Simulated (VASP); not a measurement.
These are PBE GGA, VASP's PBE PAW potentials (set 64) (plane waves; VASP) values and carry that method's errors.

VASP ran on this input.

**POSCAR**
```
Te2Pt
1.0
  4.0259000000   0.0000000000   0.0000000000
 -2.0129500000   3.4865320000   0.0000000000
  0.0000000000   0.0000000000   5.2209000000
Te Pt
2 1
direct
  0.3280450000   0.6724880000   0.2567400000
  0.6722920000   0.3378740000   0.7454320000
 -0.0003370000  -0.0103630000  -0.0021720000
```

**KPOINTS**
```
Automatic mesh
0
Gamma
5 5 4
0 0 0
```

**INCAR**
```
! general
SYSTEM  = Te2Pt
PREC    = Accurate
ENCUT   = 300
LREAL   = .False.
LASPH   = .True.

! electronic loop
EDIFF   = 1E-6
NELM    = 100
ALGO    = Normal
LMAXMIX = 6

! smearing
ISMEAR  = 0
SIGMA   = 0.1

! functional
GGA     = PE

! ions
ISIF    = 2

! output
LWAVE   = .False.
LCHARG  = .False.
```

POTCAR, in this order: Te Pt (PBE.64 set). Program: vasp_std.

The run wrote:

File OUTCAR:
```
 ion  position               nearest neighbor table
   1  0.328  0.672  0.257-   3 2.63   3 2.70   3 2.74   2 3.43   2 3.45   2 3.48   2 3.51   2 3.54
                             2 3.57
   2  0.672  0.338  0.745-   3 2.63   3 2.69   3 2.70   1 3.43   1 3.45   1 3.48   1 3.51   1 3.54
                             1 3.57
   3  1.000  0.990  0.998-   1 2.63   2 2.63   2 2.69   2 2.70   1 2.70   1 2.74
  LATTYP: Found a hexagonal cell.
 ALAT       =     4.0259000000
 C/A-ratio  =     1.2968280385
 Subroutine PRICEL returns:
 Original cell was already a primitive cell.
 Subroutine GETGRP returns: Found  1 space group operations
The static configuration has the point symmetry C_1 .
The dynamic configuration has the point symmetry C_1 .
 Subroutine INISYM returns: Found  1 space group operations
 Subroutine IBZKPT returns following result:
 Found     51 irreducible k-points:

 Following reciprocal coordinates:
            Coordinates               Weight
  0.000000  0.000000  0.000000      1.000000
  0.200000 -0.000000  0.000000      2.000000
  0.000000  0.200000  0.000000      2.000000
 -0.200000  0.200000  0.000000      2.000000
  0.400000  0.000000  0.000000      2.000000
  0.000000  0.400000  0.000000      2.000000
 -0.400000  0.400000  0.000000      2.000000
  0.200000  0.200000  0.000000      2.000000
 -0.200000  0.400000  0.000000      2.000000
 -0.400000  0.200000  0.000000      2.000000
  0.400000  0.200000  0.000000      2.000000
 -0.200000 -0.400000  0.000000      2.000000
  0.400000  0.400000  0.000000      2.000000
  0.000000  0.000000  0.250000      2.000000
  0.200000 -0.000000  0.250000      2.000000
  0.000000  0.200000  0.250000      2.000000
 -0.200000  0.200000  0.250000      2.000000
 -0.200000  0.000000  0.250000      2.000000
  0.000000 -0.200000  0.250000      2.000000
  0.200000 -0.200000  0.250000      2.000000
...
```

### OSZICAR
```
       N       E                     dE             d eps       ncg     rms          rms(c)
DAV:   1     0.735767389079E+02    0.73577E+02   -0.67160E+03  1594   0.775E+02
DAV:   2    -0.112484934278E+02   -0.84825E+02   -0.82928E+02  1999   0.172E+02
DAV:   3    -0.138498631237E+02   -0.26014E+01   -0.25926E+01  1810   0.334E+01
DAV:   4    -0.138845925452E+02   -0.34729E-01   -0.34724E-01  2179   0.408E+00
DAV:   5    -0.138849626001E+02   -0.37005E-03   -0.37005E-03  1901   0.321E-01    0.138E+01
DAV:   6    -0.136139473848E+02    0.27102E+00   -0.22065E+00  1544   0.140E+01    0.884E+00
DAV:   7    -0.135331543259E+02    0.80793E-01   -0.55057E-01  1572   0.757E+00    0.375E+00
DAV:   8    -0.135061992950E+02    0.26955E-01   -0.69317E-02  1677   0.256E+00    0.852E-01
DAV:   9    -0.135050474716E+02    0.11518E-02   -0.99583E-03  1747   0.887E-01    0.326E-01
DAV:  10    -0.135051555266E+02   -0.10806E-03   -0.12699E-03  1810   0.279E-01    0.985E-02
DAV:  11    -0.135051391947E+02    0.16332E-04   -0.13375E-04  1838   0.107E-01    0.524E-02
DAV:  12    -0.135051395329E+02   -0.33826E-06   -0.11549E-05  1817   0.248E-02    0.350E-02
DAV:  13    -0.135051398234E+02   -0.29044E-06   -0.49683E-06  1712   0.172E-02
   1 F= -.13505140E+02 E0= -.13503237E+02  d E =-.380513E-02
```

OUTCAR:
```
------------------------ aborting loop because EDIFF is reached ----------------------------------------
  FORCE on cell =-STRESS in cart. coord.  units (eV):
  Direction    XX          YY          ZZ          XY          YZ          ZX
  --------------------------------------------------------------------------------------
  Total        2.7086953      2.7376363      2.1236671     -0.2030342      0.0105035      0.3985179
  in kB       59.2200434     59.8527792     46.4296072     -4.4389256      0.2296364      8.7127730
  external PRESSURE =      55.1674766 kB  Pullay stress =       0.0000000 kB
  volume of cell :       73.28
      direct lattice vectors                 reciprocal lattice vectors
     4.025900000  0.000000000  0.000000000     0.248391664  0.143408981  0.000000000
    -2.012950000  3.486532000  0.000000000     0.000000000  0.286817961  0.000000000
     0.000000000  0.000000000  5.220900000     0.000000000  0.000000000  0.191537857
  FREE ENERGIE OF THE ION-ELECTRON SYSTEM (eV)
  ---------------------------------------------------
  free  energy   TOTEN  =       -13.5051398234 eV

  energy  without entropy=      -13.5013346980  energy(sigma->0) =      -13.50323726
```
(Selected blocks of OUTCAR.)

At this cut-off the stress carries a Pulay error, which pulls relaxed volumes low.

The structure comes from a measured Te2Pt entry of the Crystallography Open Database, whose conditions weren't checked. The cell was not relaxed at this level, atoms are displaced from their ideal sites. The k-mesh is coarse (spacing up to 0.36 per Å, 2π included), so the numbers may not be converged in it.
